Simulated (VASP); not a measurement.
# CsBa3 (Fm-3m) in VASP: single point with r2SCAN

Aim: the single point of CsBa3 with r2SCAN.

All numbers are computed with VASP 6.6.1; they aren't measurements. Logs are shortened: lines on timing, memory, paths and dates and some standing lists are left out, and cuts for length are marked.

## (1) The cell of the first run

It takes space group Fm-3m (No. 225, cubic). The conventional cell has a = 10.616 Å, b = 10.616 Å, c = 10.616 Å, α = 90.00°, β = 90.00°, γ = 90.00°.

## (2) Single point, r2SCAN

Input file POSCAR:

```
CsBa3
1.0
    0.0000000000      5.3080897105      5.3080897105
    5.3080897105      0.0000000000      5.3080897105
    5.3080897105      5.3080897105      0.0000000000
Cs Ba
1 3
Direct
    0.0000000000      0.0000000000      0.0000000000
    0.5000000000      0.5000000000      0.5000000000
    0.2500000000      0.2500000000      0.2500000000
    0.7500000000      0.7500000000      0.7500000000
```

Input file INCAR.step1:

```
SYSTEM = CsBa3
  PREC = Accurate
  ENCUT = 520
  ISMEAR = 1
  SIGMA = 0.1
  LREAL = .FALSE.
  LASPH = .TRUE.
  NELM = 60
  NBANDS = 28
  GGA = PE
  ALGO = Normal
  EDIFF = 1E-4
  LWAVE = .TRUE.
  LCHARG = .FALSE.
```

Input file INCAR.step2:

```
SYSTEM = CsBa3
  PREC = Accurate
  ENCUT = 520
  EDIFF = 1E-6
  ISMEAR = 1
  SIGMA = 0.1
  LREAL = .FALSE.
  LASPH = .TRUE.
  NELM = 60
  ALGO = Normal
  ISIF = 2
  LWAVE = .FALSE.
  LCHARG = .TRUE.
  METAGGA = R2SCAN
  LMIXTAU = .TRUE.
  LELF = .TRUE.
  LVHAR = .TRUE.
  NBANDS = 28
  ISTART = 1
```

Input file KPOINTS:

```
regular mesh
0
G
  4 4 4
  0 0 0
```

Potentials or basis: VASP PAW PBE potentials, release 64 (Cs_sv, Ba_sv).

On the command line:

```bash
> cat potpaw_PBE.64/Cs_sv/POTCAR potpaw_PBE.64/Ba_sv/POTCAR > POTCAR
> cp INCAR.step1 INCAR
> mpirun -np 1 vasp_std > vasp.out
> cp INCAR.step2 INCAR
> mpirun -np 1 vasp_std > vasp.out
```

OUTCAR:

```text
SYSTEM = CsBa3
   PREC = Accurate
   ENCUT = 520
   EDIFF = 1E-6
   ISMEAR = 1
   LREAL = .FALSE.
   LASPH = .TRUE.
   NELM = 60
   ISIF = 2
   METAGGA = R2SCAN
   ISTART = 1

 ion  position               nearest neighbor table
   1  0.000  0.000  0.000-
   2  0.500  0.500  0.500-   3 4.60   3 4.60   3 4.60   3 4.60   4 4.60   4 4.60   4 4.60   4 4.60

   3  0.250  0.250  0.250-   2 4.60   2 4.60   2 4.60   2 4.60
   4  0.750  0.750  0.750-   2 4.60   2 4.60   2 4.60   2 4.60

  LATTYP: Found a face centered cubic cell.
 ALAT       =    10.6161794210

  Lattice vectors:

 A1 = (   0.0000000000,   5.3080897105,   5.3080897105)
 A2 = (   5.3080897105,   0.0000000000,   5.3080897105)
 A3 = (   5.3080897105,   5.3080897105,   0.0000000000)

Analysis of symmetry for initial positions (statically):
=====================================================================
 Subroutine PRICEL returns:
 Original cell was already a primitive cell.

 Routine SETGRP: Setting up the symmetry group for a
 face centered cubic supercell.

 Subroutine GETGRP returns: Found 48 space group operations
 (whereof 48 operations were pure point group operations)
 out of a pool of 48 trial point group operations.

The static configuration has the point symmetry O_h .

Analysis of symmetry for dynamics (positions and initial velocities):
=====================================================================
 Subroutine PRICEL returns:
 Original cell was already a primitive cell.

 Routine SETGRP: Setting up the symmetry group for a
 face centered cubic supercell.

 Subroutine GETGRP returns: Found 48 space group operations
 (whereof 48 operations were pure point group operations)
 out of a pool of 48 trial point group operations.

The dynamic configuration has the point symmetry O_h .

 Subroutine INISYM returns: Found 48 space group operations
 (whereof 48 operations are pure point group operations),
 and found     1 'primitive' translations

----------------------------------------------------------------------------------------

                                     Primitive cell

  volume of cell :     299.1195

  direct lattice vectors                    reciprocal lattice vectors
     0.000000000  5.308089711  5.308089711    -0.094195846  0.094195846  0.094195846
     5.308089711  0.000000000  5.308089711     0.094195846 -0.094195846  0.094195846
     5.308089711  5.308089711  0.000000000     0.094195846  0.094195846 -0.094195846

  length of vectors
     7.506772459  7.506772459  7.506772459     0.163151991  0.163151991  0.163151991

  position of ions in fractional coordinates (direct lattice)
     0.000000000  0.000000000  0.000000000
     0.500000000  0.500000000  0.500000000
     0.250000000  0.250000000  0.250000000
     0.750000000  0.750000000  0.750000000

  ion indices of the primitive-cell ions
   primitive index   ion index
                 1           1
                 2           2
                 3           3
                 4           4

----------------------------------------------------------------------------------------

 KPOINTS: regular mesh

Automatic generation of k-mesh.
 Grid dimensions read from file:
 generate k-points for:    4    4    4

 Generating k-lattice:

  Cartesian coordinates                     Fractional coordinates (reciprocal lattice)
    -0.023548961  0.023548961  0.023548961     0.250000000  0.000000000  0.000000000
     0.023548961 -0.023548961  0.023548961     0.000000000  0.250000000  0.000000000
     0.023548961  0.023548961 -0.023548961     0.000000000  0.000000000  0.250000000

  Length of vectors
     0.040787998  0.040787998  0.040787998

  Shift w.r.t. Gamma in fractional coordinates (k-lattice)
     0.000000000  0.000000000  0.000000000

 Subroutine IBZKPT returns following result:
 ===========================================

 Found      8 irreducible k-points:

 Following reciprocal coordinates:
            Coordinates               Weight
  0.000000  0.000000  0.000000      1.000000
  0.250000  0.000000  0.000000      8.000000
  0.500000  0.000000  0.000000      4.000000
  0.250000  0.250000  0.000000      6.000000
  0.500000  0.250000  0.000000     24.000000
 -0.250000  0.250000  0.000000     12.000000
  0.500000  0.500000  0.000000      3.000000
 -0.250000  0.500000  0.250000      6.000000
   k-points           NKPTS =      8   k-points in BZ     NKDIM =      8   number of bands    NBANDS=     28
   number of dos      NEDOS =    301   number of ions     NIONS =      4
   total plane-waves  NPLWV = 175616
   dimension x,y,z NGX =    56 NGY =   56 NGZ =   56
   dimension x,y,z NGXF=   112 NGYF=  112 NGZF=  112
   ions per type =               1   3
   NGX,Y,Z   is equivalent  to a cutoff of  12.40, 12.40, 12.40 a.u.
   NGXF,Y,Z  is equivalent  to a cutoff of  24.80, 24.80, 24.80 a.u.
 SYSTEM =  CsBa3
   PREC   = accura    normal or accurate (medium, high low for compatibility)
   ISTART =      1    job   : 0-new  1-cont  2-samecut
   ICHARG =      0    charge: 1-file 2-atom 10-const
   ISPIN  =      1    spin polarized calculation?
   LNONCOLLINEAR =      F non collinear calculations
   LSORBIT =      F    spin-orbit coupling
   LASPH  =      T    aspherical Exc in radial PAW
   ENCUT  =  520.0 eV  38.22 Ry    6.18 a.u.  13.96 13.96 13.96*2*pi/ulx,y,z
   NELM   =     60;   NELMIN=  2; NELMDL=  0     # of ELM steps
   EDIFF  = 0.1E-05   stopping-criterion for ELM
   LREAL  =      F    real-space projection
   EDIFFG = 0.1E-04   stopping-criterion for IOM
   NSW    =      0    number of steps for IOM
   IBRION =     -1    ionic relax: 0-MD 1-quasi-New 2-CG
   NFREE  =      0    steps in history (QN), initial steepest desc. (CG)
   ISIF   =      2    stress and relaxation
   ISYM   =      2    0-nonsym 1-usesym 2-fastsym
   POTIM  = 0.5000    time-step for ionic-motion
   TEBEG  =    0.0;   TEEND  =   0.0 temperature during run
   PSTRESS=    0.0 pullay stress
   NELECT =      39.0000    total number of electrons
   NUPDOWN=      -1.0000    fix difference up-down
   EMIN   =  10.00;   EMAX   =-10.00  energy-range for DOS
   EFERMI =   0.00;   METHOD = LEGACY
   ISMEAR =     1;   SIGMA  =   0.10  broadening in eV -4-tet -1-fermi 0-gaus
   EFERMI_NEDOS =   21; number of points for ismear=-14 and -15
   IALGO  =     38    algorithm
   IMIX   =      4    mixing-type and parameters
     AMIX     =   0.40;   BMIX     =  1.00
     AMIX_MAG =   1.60;   BMIX_MAG =  1.00
  volume/ion in A,a.u.               =      74.78       504.64
  Fermi-wavevector in a.u.,A,eV,Ry     =   0.830134  1.568725  9.376076  0.689122
  Thomas-Fermi vector in A             =   1.942799
   LORBIT       =      0    0 simple, 1 ext, 2 COOP (PROOUT), +10 PAW based schemes
   METAGGA = R2SCAN    functional components
   LHFCALC =     F    Hartree Fock is set to
   AEXX    =    0.0000 exact exchange contribution
   IVDW    =     0    specifies the selected vdW correction
   LEPSILON=     F    determine dielectric tensor
   LRPA    =     F    only Hartree local field effects (RPA)
 non-spin polarized calculation
 Methfessel and Paxton  Order N= 1 SIGMA  =   0.10
  energy-cutoff  :      520.00
  volume of cell :      299.12
 maximum number of plane-waves:      8088
   NGX = 27   NGY = 27   NGZ = 27

 number of electron      39.0000000 magnetization

 Free energy of the ion-electron system (eV)
  ---------------------------------------------------
  ext. energy  EPLUGINS =         0.00000000
  ---------------------------------------------------
  free energy    TOTEN  =      -103.62899316 eV

  energy without entropy =     -103.61663535  energy(sigma->0) =     -103.62487389

 E-fermi :   1.2403     XC(G=0):  -7.1934

 val. band max:        1.2377625680   @ k =   0.2500   0.0000   0.0000
 cond. band min:       1.2607062278   @ k =   0.2500   0.2500   0.0000
 fundamental gap:      0.0229436598
 Fermi energy:         1.2403059078

 k-point     1 :       0.0000    0.0000    0.0000
  band No.  band energies     occupation
      1     -29.1650      2.00000
      2     -29.1597      2.00000
      3     -28.9982      2.00000
      4     -22.4592      2.00000
      5     -13.9081      2.00000
      6     -13.9081      2.00000
[... 20 lines left out ...]
     27       3.4838      0.00000
     28       3.4838      0.00000

 k-point     2 :       0.2500    0.0000    0.0000
  band No.  band energies     occupation
      1     -29.1640      2.00000
      2     -29.1603      2.00000
      3     -28.9986      2.00000
      4     -22.4593      2.00000
      5     -13.9238      2.00000
      6     -13.9182      2.00000
[... 20 lines left out ...]
     27       3.1352     -0.00000
     28       3.4491      0.00000

 k-point     3 :       0.5000    0.0000    0.0000
  band No.  band energies     occupation
      1     -29.1621      2.00000
      2     -29.1618      2.00000
      3     -28.9991      2.00000
      4     -22.4593      2.00000
      5     -13.9247      2.00000
      6     -13.9247      2.00000
[... 20 lines left out ...]
     27       2.5856     -0.00000
     28       2.5856     -0.00000

 k-point     4 :       0.2500    0.2500    0.0000
  band No.  band energies     occupation
      1     -29.1637      2.00000
      2     -29.1604      2.00000
      3     -28.9988      2.00000
      4     -22.4593      2.00000
      5     -13.9382      2.00000
      6     -13.9382      2.00000
[... 20 lines left out ...]
     27       3.3031      0.00000
     28       3.6115      0.00000

 k-point     5 :       0.5000    0.2500    0.0000
  band No.  band energies     occupation
      1     -29.1624      2.00000
      2     -29.1613      2.00000
      3     -28.9992      2.00000
      4     -22.4594      2.00000
      5     -13.9435      2.00000
      6     -13.9398      2.00000
[... 20 lines left out ...]
     27       2.8361     -0.00000
     28       3.0626     -0.00000

 k-point     6 :      -0.2500    0.2500    0.0000
  band No.  band energies     occupation
      1     -29.1628      2.00000
      2     -29.1611      2.00000
      3     -28.9991      2.00000
      4     -22.4593      2.00000
      5     -13.9366      2.00000
      6     -13.9273      2.00000
[... 20 lines left out ...]
     27       2.8097     -0.00000
     28       3.3106      0.00000

 k-point     7 :       0.5000    0.5000    0.0000
  band No.  band energies     occupation
      1     -29.1625      2.00000
      2     -29.1611      2.00000
      3     -28.9994      2.00000
      4     -22.4594      2.00000
      5     -13.9561      2.00000
      6     -13.9561      2.00000
[... 20 lines left out ...]
     27       3.1744     -0.00000
     28       3.1744     -0.00000

 k-point     8 :      -0.2500    0.5000    0.2500
  band No.  band energies     occupation
      1     -29.1618      2.00000
      2     -29.1618      2.00000
      3     -28.9994      2.00000
      4     -22.4594      2.00000
      5     -13.9557      2.00000
      6     -13.9165      2.00000
[... 20 lines left out ...]
     27       2.6355     -0.00000
     28       3.0710     -0.00000

------------------------ aborting loop because EDIFF is reached ----------------------------------------

  FORCE on cell =-STRESS in cart. coord.  units (eV):
  Direction    XX          YY          ZZ          XY          YZ          ZX
  --------------------------------------------------------------------------------------
  -------------------------------------------------------------------------------------
  Total        0.1224018      0.1224018      0.1224018     -0.0000000      0.0000000      0.0000000
  in kB        0.6556222      0.6556222      0.6556222     -0.0000000      0.0000000      0.0000000
  external PRESSURE =       0.6556222 kB  Pullay stress =       0.0000000 kB

 VOLUME and BASIS-vectors are now :
 -----------------------------------------------------------------------------
  energy-cutoff  :      520.00
  volume of cell :      299.12
      direct lattice vectors                 reciprocal lattice vectors
     0.000000000  5.308089711  5.308089711    -0.094195846  0.094195846  0.094195846
     5.308089711  0.000000000  5.308089711     0.094195846 -0.094195846  0.094195846
     5.308089711  5.308089711  0.000000000     0.094195846  0.094195846 -0.094195846

 POSITION                                       TOTAL-FORCE (eV/Angst)
 -----------------------------------------------------------------------------------
      0.00000      0.00000      0.00000         0.000000      0.000000      0.000000
      5.30809      5.30809      5.30809         0.000000      0.000000      0.000000
      2.65404      2.65404      2.65404        -0.000000     -0.000000     -0.000000
      7.96213      7.96213      7.96213        -0.000000      0.000000      0.000000
 -----------------------------------------------------------------------------------
    total drift:                               -0.000000      0.000000      0.000000

  FREE ENERGIE OF THE ION-ELECTRON SYSTEM (eV)
  ---------------------------------------------------
  free  energy   TOTEN  =      -103.6289931560 eV

  energy  without entropy=     -103.6166353524  energy(sigma->0) =     -103.62487389
```

Wall time 11 min (1 thread of Intel Xeon 8259CL, shared host); peak memory 0.5 GiB.

Results:

```yaml
Free_energy: -103.6290 eV
Pressure: 0.1 GPa
Band_gap_on_the_k_mesh: zero (an odd number of electrons rules out a gap without spin polarisation)
```

Caveat: the PAW data sets were made with another functional, which shifts forces and pressure a little; spin-orbit coupling is left out, which moves the levels of the heavy elements.
